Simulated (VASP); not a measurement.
Here is the system:

```yaml
crystal:
  lattice:
    - [0.00000, 2.93877, 2.93877]
    - [2.93877, 0.00000, 2.93877]
    - [2.93877, 2.93877, 0.00000]
  atoms:
    - { symbol: In, position: [0.00000, 0.00000, 0.00000] }
    - { symbol: P, position: [0.24149, 0.25851, 0.25851] }
```

Method: PBEsol GGA, VASP's PBE PAW potentials (set 64) (plane waves; VASP 6.6.1). Settings: 480 eV cut-off, 8×8×8 Γ-centred mesh, Gaussian smearing of 0.050 eV, potentials In_d P.

### Question
Which forces act on the atoms, in eV/Å?

### Answer

```csv
atom,Fx,Fy,Fz
In1,0.391,0.000,0.000
P2,-0.391,0.000,0.000
```

### Question
Give the stress tensor in GPa (positive for a compressed cell).

### Answer

```
 0.01   0.00   0.00
 0.00   0.10  -1.24
 0.00  -1.24   0.10
```
The pressure is its mean diagonal, 0.07 GPa.

The compound is InP in the zinc blende structure. This cell was strained or had an atom moved on purpose.
